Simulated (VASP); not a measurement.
These are PBE GGA, VASP's PBE PAW potentials (set 64) (plane waves; VASP 6.6.1) values and carry that method's errors.

VASP input:

KPOINTS:
```
Automatic mesh
0
Gamma
9 9 7
0 0 0
```

POSCAR:
```
BRh
1
    3.3770700000     0.0000000000     0.0000000000
   -1.6885350000     2.9246280000     0.0000000000
    0.0000000000     0.0000000000     4.0956800000
B Rh
2 2
Direct
  0.0000000000   0.0000000000   0.0000000000
  0.0000000000   0.0000000000   0.5000000000
  0.6666670000   0.3333330000   0.7500000000
  0.3333330000   0.6666670000   0.2500000000
```

### INCAR
```
! general
SYSTEM =BRh
PREC   =Accurate
ENCUT  =520
LREAL  =F   ! projection in real space or not
LASPH  =T
NBANDS =19

! electronic loop
EDIFF  =1E-6   ! SCF stop (eV)
NELM   =100   ! most electronic steps
ALGO   =Normal
LMAXMIX=4   ! l cut-off of mixed one-centre charges

! smearing
ISMEAR =1   ! Methfessel-Paxton
SIGMA  =0.1   ! width (eV)

! functional
GGA    =PE

! ions
ISIF   =2   ! forces and stress, cell fixed

! output
LWAVE  =F
LCHARG =F
```

POTCAR, in this order: B Rh_pv (PBE.64 set). Program: vasp_std.

Output of the run:

### OSZICAR
```
       N       E                     dE             d eps       ncg     rms          rms(c)
DAV:   1     0.378251008191E+03    0.37825E+03   -0.22798E+04  1824   0.210E+03
DAV:   2    -0.118804139773E+02   -0.39013E+03   -0.38689E+03  1881   0.579E+02
DAV:   3    -0.314871928404E+02   -0.19607E+02   -0.19012E+02  2379   0.110E+02
DAV:   4    -0.321935782360E+02   -0.70639E+00   -0.70429E+00  2121   0.150E+01
DAV:   5    -0.322202387702E+02   -0.26661E-01   -0.26647E-01  2221   0.236E+00    0.246E+01
DAV:   6    -0.299145158109E+02    0.23057E+01   -0.34588E+01  2081   0.446E+01    0.629E+00
DAV:   7    -0.295003166596E+02    0.41420E+00   -0.38303E+00  2062   0.176E+01    0.509E+00
DAV:   8    -0.294898955099E+02    0.10421E-01   -0.70812E-02  2072   0.256E+00    0.115E+00
DAV:   9    -0.294866026143E+02    0.32929E-02   -0.27501E-02  2122   0.123E+00    0.896E-02
DAV:  10    -0.294865668505E+02    0.35764E-04   -0.10296E-03  2178   0.278E-01    0.238E-02
DAV:  11    -0.294865513721E+02    0.15478E-04   -0.85853E-05  2153   0.865E-02    0.693E-03
DAV:  12    -0.294865503663E+02    0.10058E-05   -0.44888E-06  1993   0.163E-02    0.226E-03
DAV:  13    -0.294865503921E+02   -0.25800E-07   -0.23109E-07  1122   0.457E-03
   1 F= -.29486550E+02 E0= -.29486487E+02  d E =-.190696E-03
```

OUTCAR:
```
------------------------ aborting loop because EDIFF is reached ----------------------------------------
  FORCE on cell =-STRESS in cart. coord.  units (eV):
  Direction    XX          YY          ZZ          XY          YZ          ZX
  --------------------------------------------------------------------------------------
  Total        0.8061382      0.8061380      0.9941537      0.0000000      0.0000000      0.0000000
  in kB       31.9288571     31.9288481     39.3756197      0.0000000      0.0000000      0.0000000
  external PRESSURE =      34.4111083 kB  Pullay stress =       0.0000000 kB
  volume of cell :       40.45
      direct lattice vectors                 reciprocal lattice vectors
     3.377070000  0.000000000  0.000000000     0.296114679  0.170961914  0.000000000
    -1.688535000  2.924628000  0.000000000     0.000000000  0.341923828  0.000000000
     0.000000000  0.000000000  4.095680000     0.000000000  0.000000000  0.244159700
 POSITION                                       TOTAL-FORCE (eV/Angst)
 -----------------------------------------------------------------------------------
      0.00000      0.00000      0.00000        -0.000000      0.000000     -0.000000
      0.00000      0.00000      2.04784        -0.000000      0.000000     -0.000000
      1.68854      0.97488      3.07176         0.000000     -0.000000      0.000000
     -0.00000      1.94975      1.02392        -0.000000      0.000000      0.000000
 -----------------------------------------------------------------------------------
    total drift:                               -0.000000      0.000000      0.000000
  FREE ENERGIE OF THE ION-ELECTRON SYSTEM (eV)
  ---------------------------------------------------
  free  energy   TOTEN  =       -29.4865503921 eV

  energy  without entropy=      -29.4863596962  energy(sigma->0) =      -29.48648683
```
(Selected blocks of OUTCAR.)

The structure comes from a computed database's BRh entry (P6_3/mmc); how it stands against other phases isn't given here. The cell was not relaxed at this level. The run is one of a series of settings (NBANDS = 19 against the base run), some of them coarse on purpose. VASP warned that the highest band is occupied, so more bands are needed.
